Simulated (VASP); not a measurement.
**A VASP 6.6.1 relaxation on LaBi**

INCAR

```
ENCUT = 600
ISMEAR = -1
PREC = Accurate
IBRION = 2
SIGMA = 0.02
NBANDS = 53
POTIM = 0.1
EDIFF = 1E-7
LWAVE = .FALSE.
EDIFFG = -0.01
LASPH = .TRUE.
ISIF = 3
NELM = 120
GGA = PS
NSW = 40
LCHARG = .FALSE.
LREAL = .FALSE.
```

KPOINTS

```
KPOINTS created by Atomic Simulation Environment
0
Gamma
6 6 6
0 0 0
```

POSCAR

```
La Bi
 1.0000000000000000
    -0.0000000000000000    3.3320965703455667    3.3320965703455667
     3.3320965703455667   -0.0000000000000000    3.3320965703455667
     3.3320965703455667    3.3320965703455667   -0.0000000000000000
 La  Bi
   1   1
Cartesian
 -0.0000000000000000 -0.0000000000000000  0.0000000000000000
  3.3320965703455667  3.3320965703455667  3.3320965703455667
```

The recommended PBE PAW datasets give the neutral cell 26 valence electrons.

Command

```
mpirun -np 1 vasp_std
```

OSZICAR

```
N       E                     dE             d eps       ncg     rms          rms(c)
DAV:   1     0.278867715223E+03    0.27887E+03   -0.10031E+04  2440   0.757E+02
DAV:   2     0.331824537112E+02   -0.24569E+03   -0.21067E+03  1712   0.202E+02
DAV:   3    -0.931411119991E+01   -0.42497E+02   -0.41043E+02  1886   0.765E+01
DAV:   4    -0.116852437523E+02   -0.23711E+01   -0.23403E+01  2318   0.176E+01
DAV:   5    -0.118313111802E+02   -0.14607E+00   -0.14570E+00  2688   0.374E+00    0.258E+00
DAV:   6    -0.117638147941E+02    0.67496E-01   -0.49926E-02  2374   0.877E-01    0.149E+00
DAV:   7    -0.117419163206E+02    0.21898E-01   -0.45246E-02  2440   0.913E-01    0.392E-01
DAV:   8    -0.117443102998E+02   -0.23940E-02   -0.67114E-03  2475   0.236E-01    0.167E-01
DAV:   9    -0.117453221778E+02   -0.10119E-02   -0.37395E-03  2784   0.154E-01    0.696E-02
DAV:  10    -0.117455165015E+02   -0.19432E-03   -0.37839E-04  2747   0.352E-02    0.580E-02
...
DAV:   1    -0.117739542702E+02   -0.23472E-02   -0.33248E-02  2567   0.111E+00    0.242E-01
DAV:   2    -0.117719977056E+02    0.19566E-02   -0.20555E-03  2476   0.321E-01    0.934E-02
DAV:   3    -0.117716854942E+02    0.31221E-03   -0.88255E-04  2947   0.174E-01    0.141E-02
DAV:   4    -0.117716902374E+02   -0.47432E-05   -0.52921E-05  2408   0.251E-02    0.117E-02
DAV:   5    -0.117716954519E+02   -0.52145E-05   -0.12462E-05  2841   0.127E-02    0.562E-03
DAV:   6    -0.117716981205E+02   -0.26686E-05   -0.37899E-06  2896   0.496E-03    0.242E-03
DAV:   7    -0.117716987579E+02   -0.63732E-06   -0.64201E-07  2766   0.177E-03    0.605E-04
DAV:   8    -0.117716985628E+02    0.19510E-06   -0.38400E-08  1632   0.699E-04    0.374E-04
DAV:   9    -0.117716985150E+02    0.47743E-07   -0.19152E-08  1311   0.441E-04
   4 F= -.11771699E+02 E0= -.11771481E+02  d E =-.259388E-01
```

From OUTCAR

```
k-points           NKPTS =     16   k-points in BZ     NKDIM =     16   number of bands    NBANDS=     53

   NELECT =      26.0000    total number of electrons

   dimension x,y,z NGX =    40 NGY =   40 NGZ =   40
   dimension x,y,z NGXF=    80 NGYF=   80 NGZF=   80

  energy-cutoff  :      600.00
  volume of cell :       70.53
      direct lattice vectors                 reciprocal lattice vectors
     0.000000000  3.279286316  3.279286316    -0.152472200  0.152472200  0.152472200
     3.279286316  0.000000000  3.279286316     0.152472200 -0.152472200  0.152472200
     3.279286316  3.279286316 -0.000000000     0.152472200  0.152472200 -0.152472200

 k-points in reciprocal lattice and weights: KPOINTS created by Atomic Simulation Env
   0.00000000  0.00000000  0.00000000       0.005
   0.16666667  0.00000000  0.00000000       0.037
   0.33333333  0.00000000  0.00000000       0.037
   0.50000000  0.00000000  0.00000000       0.019
   0.16666667  0.16666667  0.00000000       0.028
   0.33333333  0.16666667  0.00000000       0.111
   0.50000000  0.16666667  0.00000000       0.111
  -0.33333333  0.16666667  0.00000000       0.111
   ...

 E-fermi :   6.7422

 k-point     1 :       0.0000    0.0000    0.0000
  band No.  band energies     occupation
      1     -25.8402      2.00000
      2     -14.7780      2.00000
      3     -14.7780      2.00000
      4     -14.7247      2.00000
      5     -14.7247      2.00000
      6     -14.7247      2.00000
      7      -9.4761      2.00000
      8      -9.4761      2.00000
      9      -9.4761      2.00000
     10      -3.6645      2.00000
     11       7.1154      0.00000
     12       7.1154      0.00000
     13       7.1154      0.00000
     14       8.0384      0.00000
     15       8.0384      0.00000
     16       8.0384      0.00000
     17       8.6921      0.00000
     18       8.8514      0.00000
     19       8.8514      0.00000
     20       9.0863      0.00000
     21       9.0863      0.00000
     22       9.0863      0.00000
     23       9.5398      0.00000
     24       9.9453      0.00000
     25       9.9453      0.00000
     26       9.9453      0.00000
     27      13.4290      0.00000
     28      19.0969      0.00000
     29      19.0969      0.00000
     30      19.0969      0.00000
     31      19.5724      0.00000
     32      19.5724      0.00000
     33      19.5724      0.00000
     34      22.7069      0.00000
     35      22.7069      0.00000
     36      24.5235      0.00000
     37      24.7324      0.00000
     38      24.7324      0.00000
     39      24.7324      0.00000
     40      29.9328      0.00000
     41      29.9328      0.00000
     42      30.1077      0.00000
     43      30.1077      0.00000
     44      30.1077      0.00000
     45      32.4614      0.00000
     46      32.4614      0.00000
     47      32.4614      0.00000
     48      32.9755      0.00000
     49      33.2800      0.00000
     50      33.2800      0.00000
     51      33.2800      0.00000
     52      33.6676      0.00000
     53      33.6676      0.00000

 ...

  Total        0.0017591      0.0017591      0.0017591      0.0000000      0.0000000     -0.0000000
  in kB        0.0399605      0.0399605      0.0399605      0.0000000      0.0000000     -0.0000000
  external PRESSURE =       0.0399605 kB  Pullay stress =       0.0000000 kB

 POSITION                                       TOTAL-FORCE (eV/Angst)
 -----------------------------------------------------------------------------------
      3.27929      3.27929     -0.00000         0.000000      0.000000     -0.000000
      3.27929      3.27929      3.27929         0.000000     -0.000000      0.000000
 -----------------------------------------------------------------------------------
    total drift:                                0.000000     -0.000000      0.000000

  FREE ENERGIE OF THE ION-ELECTRON SYSTEM (eV)
  ---------------------------------------------------
  free  energy   TOTEN  =       -11.7716985150 eV

  energy  without entropy=      -11.7712628742  energy(sigma->0) =      -11.77148069
```

```
ionic step  ΔE (meV/atom)  volume (Å³)  largest force (eV/Å)  pressure (GPa)  electronic steps
         1            0.0        73.99                 0.000           -2.31                15
         2           -7.0        72.86                 0.000           -1.61                10
         3          -12.9        70.73                 0.000           -0.15                10
         4          -13.0        70.53                 0.000            0.00                 9
```

It converged. Results: relaxed cell vector lengths 4.638, 4.638, 4.638 Å; relaxed cell volume 70.53 Å³.

On sound settings the PBEsol relaxation ends at 70.54 Å³.

The run took about 2.2 min on one core of a shared host (Intel Xeon 6975P-C) and held 0.29 GiB at most.
